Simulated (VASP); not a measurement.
All values below come from PBE GGA, VASP's PBE PAW potentials (set 64) (plane waves; VASP).

VASP ran on this input.

INCAR:
```
SYSTEM = BiGa32As31
PREC = Normal
ENCUT = 400
EDIFF = 1E-6
NELM = 100
ALGO = Fast
LREAL = Auto
LASPH = .TRUE.
ISMEAR = 0
SIGMA = 0.05
GGA = PE
LMAXMIX = 4
LWAVE = .TRUE.
LCHARG = .FALSE.
NELMIN = 4
ISYM = 0
NELECT = 259.0
ISPIN = 2
NUPDOWN = 1
MAGMOM = 64*0.0156
LORBIT = 11
LHYPERFINE = .TRUE.
```

**POSCAR**
```
BiGa32As31
1
   11.5222104216     0.0000000000     0.0000000000
    0.0000000000    11.5222104216     0.0000000000
    0.0000000000     0.0000000000    11.5222104216
Ga As Bi
32 31 1
Direct
  0.4997711549   0.9988005228   0.9990584829
  0.7497831928   0.2499980456   0.9993505497
  0.7499150510   0.9991855011   0.2499724659
  0.9998785301   0.0001115380   0.0000492003
  0.2489829547   0.2498918721   0.9990937166
  0.4999508980   0.4996687702   0.9994956912
  0.7502636088   0.7512774356   0.9988577307
  0.2484111068   0.9983633947   0.2494356530
  0.4913317063   0.2407737366   0.2426847977
  0.7587611817   0.5088799267   0.2411931298
  0.4999989191   0.9988567607   0.5001594019
  0.7597434554   0.2406608947   0.5100439730
  0.7504617225   0.9983861981   0.7516130641
  0.0012041653   0.5002863060   0.9989594247
  0.2500904880   0.7498872024   0.0000707256
  0.0008297838   0.2500283125   0.2500756206
  0.2494110100   0.4998482760   0.2499865843
  0.5000465799   0.7505691159   0.2502771727
  0.0013188393   0.9984668912   0.5002454606
  0.2488366018   0.2498604794   0.5000331215
  0.4901154994   0.5089660481   0.5106837179
  0.7499188133   0.7508377805   0.4998502186
  0.2501098281   0.0000595361   0.7499000866
  0.5000628283   0.2497235722   0.7511787356
  0.7499978814   0.5000679313   0.7510955507
  0.0013466406   0.7512592721   0.2496766288
  0.0010224923   0.5000724819   0.4998549629
  0.2487366796   0.7512515289   0.5001207685
  0.0016285566   0.2495712702   0.7518599095
  0.2482197732   0.5005692906   0.7518068133
  0.4996170335   0.7514899736   0.7517555041
  0.9999099574   0.7499730212   0.7498217678
  0.6249707665   0.1223600112   0.1225750722
  0.8777069933   0.3748037091   0.1222622591
  0.8779528984   0.1220138715   0.3749437999
  0.1249392288   0.1248666312   0.1247505737
  0.3727512666   0.3747613179   0.1229888128
  0.6247689461   0.6276999183   0.1222390734
  0.8752062097   0.8750344292   0.1248378153
  0.3716224571   0.1214971760   0.3755922958
  0.8777812261   0.6277591203   0.3750761678
  0.6247988624   0.1217338141   0.6282688264
  0.8784438649   0.3754121704   0.6284675603
  0.8750988963   0.1248066613   0.8751689359
  0.1251385989   0.6251466471   0.1248657046
  0.3748640794   0.8747821343   0.1248809445
  0.1250272474   0.3750250048   0.3748930375
  0.3722497876   0.6275764787   0.3750928505
  0.6249934459   0.8749783164   0.3749393628
  0.1248547613   0.1246874236   0.6253096925
  0.3713656766   0.3743654243   0.6287413900
  0.6251881237   0.6280982591   0.6283361359
  0.8751377344   0.8748857844   0.6251706196
  0.3747264459   0.1246912267   0.8752181000
  0.6249642724   0.3749717592   0.8751262023
  0.8752606650   0.6252852766   0.8750910265
  0.1249794345   0.8748681933   0.3749338871
  0.1249636434   0.6252864176   0.6251415369
  0.3747776091   0.8748600340   0.6253117317
  0.1250370763   0.3749963322   0.8754813437
  0.3748308452   0.6250776745   0.8752549627
  0.6249965727   0.8750564955   0.8753286052
  0.1249946669   0.8749916580   0.8749786565
  0.6251457633   0.3751267420   0.3767543862
```

File KPOINTS:
```
Automatic mesh
0
Gamma
1 1 1
0 0 0
```

POTCAR, in this order: Ga As Bi (PBE.64 set). Program: vasp_gam. Read from the step before: WAVECAR.

The run wrote:

**OSZICAR**
```
       N       E                     dE             d eps       ncg     rms          rms(c)
DAV:   1    -0.248515342631E+03   -0.24852E+03   -0.31989E-05   752   0.112E-02    0.471E-03
RMM:   2    -0.248515341850E+03    0.78119E-06   -0.49798E-06   592   0.384E-03    0.212E-03
RMM:   3    -0.248515341702E+03    0.14782E-06   -0.21789E-06   534   0.193E-03    0.115E-03
RMM:   4    -0.248515341736E+03   -0.34561E-07   -0.34498E-07   317   0.893E-04
   1 F= -.24851534E+03 E0= -.24849570E+03  d E =-.392845E-01  mag=     1.0000
```

OUTCAR:
```
------------------------ aborting loop because EDIFF is reached ----------------------------------------
  FORCE on cell =-STRESS in cart. coord.  units (eV):
  Direction    XX          YY          ZZ          XY          YZ          ZX
  --------------------------------------------------------------------------------------
  Total       48.6754344     48.6767335     48.6552281      0.0645204      0.0312546      0.0347109
  in kB       50.9815472     50.9829079     50.9603837      0.0675772      0.0327354      0.0363554
  external PRESSURE =      50.9749463 kB  Pullay stress =       0.0000000 kB
  volume of cell :     1529.70
      direct lattice vectors                 reciprocal lattice vectors
    11.522210422  0.000000000  0.000000000     0.086788903  0.000000000  0.000000000
     0.000000000 11.522210422  0.000000000     0.000000000  0.086788903  0.000000000
     0.000000000  0.000000000 11.522210422     0.000000000  0.000000000  0.086788903
 POSITION                                       TOTAL-FORCE (eV/Angst)
 -----------------------------------------------------------------------------------
      5.75847     11.50839     11.51136        -0.013045     -0.006633     -0.003699
      8.63916      2.88053     11.51473        -0.005234      0.003109      0.010773
      8.64068     11.51283      2.88024         0.000928      0.008357      0.005943
     11.52081      0.00129      0.00057         0.011790     -0.012612     -0.009925
      2.86883      2.87931     11.51177         0.003166     -0.006276      0.000138
      5.76054      5.75729     11.51640         0.001372     -0.007731      0.011343
      8.64470      8.65638     11.50905         0.007746      0.000727     -0.003489
      2.86225     11.50335      2.87405        -0.004771     -0.003861     -0.003326
      5.66123      2.77425      2.79627         0.001812     -0.003566     -0.003840
      8.74261      5.86342      2.77908         0.013467     -0.021760     -0.006034
      5.76109     11.50904      5.76294         0.004717      0.006670      0.000991
      8.75392      2.77295      5.87683        -0.002359      0.001375      0.002566
      8.64698     11.50362      8.66024        -0.000874     -0.001694      0.003014
      0.01387      5.76440     11.51022         0.004890      0.012691     -0.006879
      2.88160      8.64036      0.00081        -0.012610      0.011625     -0.009906
      0.00956      2.88088      2.88142        -0.010309     -0.000110      0.004630
      2.87377      5.75936      2.88040         0.006553     -0.001561      0.006907
      5.76164      8.64822      2.88375         0.001064     -0.007967      0.003470
      0.01520     11.50455      5.76393         0.009246     -0.001322      0.009635
      2.86715      2.87895      5.76149         0.003608      0.004330      0.001302
      5.64721      5.86441      5.88421         0.004762      0.001116     -0.008390
      8.64072      8.65131      5.75938        -0.007634     -0.012957      0.000108
      2.88182      0.00069      8.64051        -0.012567     -0.011097      0.014048
      5.76183      2.87737      8.65524        -0.001499      0.002515     -0.004868
      8.64163      5.76189      8.65428        -0.000406     -0.002660      0.003217
      0.01552      8.65617      2.87683        -0.001664     -0.001100     -0.002570
      0.01178      5.76194      5.75943        -0.009741     -0.006190     -0.000860
      2.86600      8.65608      5.76250        -0.005508      0.007296      0.012510
      0.01876      2.87561      8.66309        -0.008050      0.000428     -0.009006
      2.86004      5.76766      8.66248         0.007904      0.000127     -0.009115
      5.75669      8.65883      8.66189        -0.002717     -0.000804      0.004035
     11.52117      8.64135      8.63960         0.009822      0.009464      0.015344
      7.20104      1.40986      1.41234         0.008430     -0.001211     -0.003952
     10.11312      4.31857      1.40873        -0.005939     -0.001644      0.007835
     10.11596      1.40587      4.32018        -0.000956      0.001766     -0.004304
      1.43958      1.43874      1.43740        -0.005138     -0.004112      0.003650
      4.29492      4.31808      1.41710        -0.007484      0.004697     -0.012559
      7.19872      7.23249      1.40846         0.002417      0.005112     -0.002894
     10.08431     10.08233      1.43841         0.002561      0.004623      0.001282
      4.28191      1.39992      4.32765         0.002099      0.003956     -0.000730
     10.11398      7.23317      4.32171         0.006761      0.009398      0.005711
      7.19906      1.40264      7.23905         0.000265      0.001132     -0.004105
     10.12162      4.32558      7.24134         0.000879     -0.004760     -0.002991
     10.08307      1.43805     10.08388         0.000240     -0.001078      0.004924
      1.44187      7.20307      1.43873         0.001684      0.000143     -0.000042
      4.31926     10.07942      1.43890        -0.001002     -0.003085      0.001951
      1.44059      4.32112      4.31960         0.001851     -0.001755      0.005268
      4.28914      7.23107      4.32190         0.000562      0.000215      0.000939
      7.20131     10.08168      4.32013        -0.001632      0.001608      0.003504
      1.43860      1.43667      7.20495         0.006935     -0.000634     -0.003040
      4.27895      4.31352      7.24449         0.002719     -0.001255     -0.003361
      7.20355      7.23708      7.23982        -0.004086      0.000572      0.000749
     10.08352     10.08062      7.20335         0.000833     -0.004194     -0.002358
      4.31768      1.43672     10.08445         0.003529      0.001474     -0.007124
      7.20097      4.32050     10.08339         0.000328      0.000828     -0.009686
     10.08494      7.20467     10.08298        -0.000698     -0.002346     -0.004363
      1.44004     10.08042      4.32007        -0.003219      0.001365      0.005087
      1.43986      7.20468      7.20301        -0.002197      0.000914      0.000961
      4.31827     10.08032      7.20497        -0.001876      0.005608     -0.000899
      1.44070      4.32079     10.08748         0.000356      0.004383      0.000879
      4.31888      7.20228     10.08487        -0.001889      0.001208      0.002493
      7.20134     10.08259     10.08572        -0.000991      0.000569      0.001658
      1.44021     10.08184     10.08169        -0.000405      0.001640     -0.000300
      7.20306      4.32229      4.34104         0.001206      0.014939     -0.012254
 -----------------------------------------------------------------------------------
    total drift:                                0.027639     -0.028161      0.037490
  FREE ENERGIE OF THE ION-ELECTRON SYSTEM (eV)
  ---------------------------------------------------
  free  energy   TOTEN  =      -248.5153417365 eV

  energy  without entropy=     -248.4760572849  energy(sigma->0) =     -248.49569951

 total charge

# of ion       s       p       d       tot
------------------------------------------
    1        1.091   1.157   0.130   2.379
    2        1.099   1.136   0.126   2.360
    3        1.098   1.136   0.126   2.360
    4        1.095   1.144   0.127   2.366
    5        1.091   1.157   0.130   2.378
    6        1.098   1.136   0.126   2.360
    7        1.091   1.158   0.130   2.379
    8        1.091   1.158   0.130   2.379
    9        1.101   1.170   0.121   2.392
   10        1.101   1.170   0.122   2.392
   11        1.098   1.136   0.126   2.361
   12        1.101   1.169   0.121   2.391
   13        1.091   1.158   0.130   2.380
   14        1.091   1.158   0.130   2.379
   15        1.095   1.144   0.127   2.366
   16        1.098   1.136   0.126   2.360
   17        1.098   1.136   0.126   2.361
   18        1.098   1.136   0.126   2.360
   19        1.091   1.158   0.130   2.379
   20        1.099   1.136   0.126   2.360
...
```
(Selected blocks of OUTCAR.)

The cell is charged, with a uniform compensating background.  The supercell is sampled at Γ alone, which is coarse: total energies, pressure and levels can be off, energies of defects by several tenths of an eV.

The cell is a supercell with a defect, built from GaAs (zinc blende): Bi_As, charge -3. Bi has as many valence electrons as the As it replaces, so the three added electrons fill conduction-band states spread over the cell and aren't bound to the defect. This isn't a true charge state of Bi_As, and the pressure, which also depends on the compensating background, isn't that of the neutral crystal.
